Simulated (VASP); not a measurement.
Wanted: the native input for a VASP 6.6.1 run.

```yaml
Task: single point
Functional: PBE
Potentials_or_basis: VASP PAW PBE potentials, release 64 (P, Si, O)
Cutoff: 400 eV
k_mesh: 2 × 2 × 1
Occupations: gaussian, width 0.02 eV
Spin: no spin polarisation
Hole: site 34
Further_INCAR_settings: ALGO = Normal; EDIFF = 1e-06; NBANDS = 206; NELECT = 332
```

The structure of Si37PO30 (an interface model) lies in POSCAR:

```
Si37PO30
1.0
    7.6799969400      0.0000352300      0.0068515500
    0.0000352300      7.6795939000     -0.0789777700
    0.0173134200     -3.8655216700     19.4891854700
P Si O
1 37 30
Direct
    0.4991337900      0.3903045700      0.2971805800
    0.3279103400      0.2377303700      0.0250998800
    0.1709329600      0.7659116300      0.0197232600
    0.7291293000      0.2427706800      0.0057920900
    0.7856863000      0.7178535700      0.0081065800
    0.2509378100      0.5132896600      0.9386390900
    0.2465874400      0.0236059800      0.9273508900
    0.7487396100      0.4489364500      0.9321915400
    0.7650480600      0.9534853100      0.9405056400
    0.4984759300      0.4477038600      0.8653605300
    0.5071008600      0.9281282700      0.8694787800
    0.0017974500      0.4352757100      0.8652516800
    0.9954331200      0.9628122600      0.8583371900
    0.5029286600      0.6523039100      0.7915390500
    0.4924134600      0.1528522900      0.8010983400
    0.0050920500      0.6621046600      0.7992778300
    0.9892001300      0.1624827800      0.7852228900
    0.7604855800      0.6277524900      0.7251655300
    0.7288522800      0.1167650800      0.7226381300
    0.2454119600      0.6086149200      0.7247152700
    0.2545963700      0.1212912900      0.7240824600
    0.7465224200      0.8297287800      0.6480352900
    0.7462061500      0.3389420000      0.6591803800
    0.2479007600      0.8311261300      0.6604795200
    0.2520428100      0.3252213800      0.6474985800
    0.0125601000      0.8399046100      0.5864904600
    0.9850316200      0.2504935000      0.5864928300
    0.4824693800      0.7509492700      0.5856434300
    0.5138718300      0.3425979000      0.5840237600
    0.0188501800      0.2915567000      0.1225097000
    0.4868627000      0.7996969600      0.1216325200
    0.2476097000      0.5956491500      0.2108289500
    0.7481342100      0.0934448800      0.2077964900
    0.9979728400      0.8937148400      0.2975111900
    0.7485980600      0.6881079700      0.3853394100
    0.2482435300      0.1892618800      0.3854156600
    0.9993615200      0.4858237500      0.4733142700
    0.4979832900      0.9866406900      0.4729106700
    0.2759761700      0.4331614000      0.0109652900
    0.1282349700      0.9232121200      0.9795560200
    0.0843556000      0.4819673500      0.1692678500
    0.9085816600      0.1639267400      0.1646199200
    0.5880144000      0.9754037200      0.1654290200
    0.4103321900      0.6630906200      0.1680304300
    0.3426235500      0.4646694600      0.2548980900
    0.1541342100      0.7752197800      0.2543496700
    0.8448575400      0.9651497500      0.2526513100
    0.6510236800      0.2706393900      0.2515511100
    0.5965621600      0.5670839100      0.3411227100
    0.4046592900      0.2589216400      0.3416247800
    0.0925126200      0.0722371700      0.3417713100
    0.9021812800      0.7627191300      0.3417125900
    0.8412058900      0.5500745800      0.4283865600
    0.6543419100      0.8714785900      0.4279141600
    0.3385347800      0.0497878000      0.4283642400
    0.1577529800      0.3748262100      0.4280076600
    0.2035168300      0.2035857500      0.0891076300
    0.8830767900      0.3204993900      0.0622113200
    0.6317370500      0.7082239900      0.0653264900
    0.3147122200      0.8438503600      0.0793489100
    0.5365273900      0.2407143200      0.0457807200
    0.9760977400      0.7283683500      0.0498773600
    0.0631764200      0.6732325100      0.5221250300
    0.9357747800      0.3495961000      0.5221137900
    0.9998354000      0.0302031300      0.5580078900
    0.5657627600      0.1748044100      0.5201849300
    0.4320439400      0.8547804400      0.5229086700
    0.4955657800      0.5314481400      0.5549410500
```

The cell was built by a generator and needn't be a form met in nature.

These files were run (other wordings do the same):

INCAR

```
SYSTEM = Si37PO30
ALGO = Normal
EDIFF = 1E-6
ENCUT = 400
GGA = PE
ISIF = 2
ISMEAR = 0
LASPH = .True.
LCHARG = .False.
LREAL = .False.
LWAVE = .False.
NBANDS = 206
NELECT = 332
NELM = 60
PREC = Accurate
SIGMA = 0.02
```

KPOINTS

```
k-points
0
Gamma
  2 2 1
  0 0 0
```

Potentials or basis: VASP PAW PBE potentials, release 64 (P, Si, O).

Command:

```bash
$ cat potpaw_PBE.64/P/POTCAR potpaw_PBE.64/Si/POTCAR potpaw_PBE.64/O/POTCAR > POTCAR
$ mpirun -np 1 vasp_std > vasp.out
```

Results of the run:

```
Largest force          : 4.790 eV/Å
Band gap on the k mesh : 0.05 eV, direct
```

Caveat: the cell is charged against a uniform background, so pressure and absolute levels hang on convention.

Run time: 40 min on 1 thread of Intel(R) Xeon(R) Platinum 8488C (Sapphire Rapids), with other jobs on the host, peak memory 0.93 GiB.
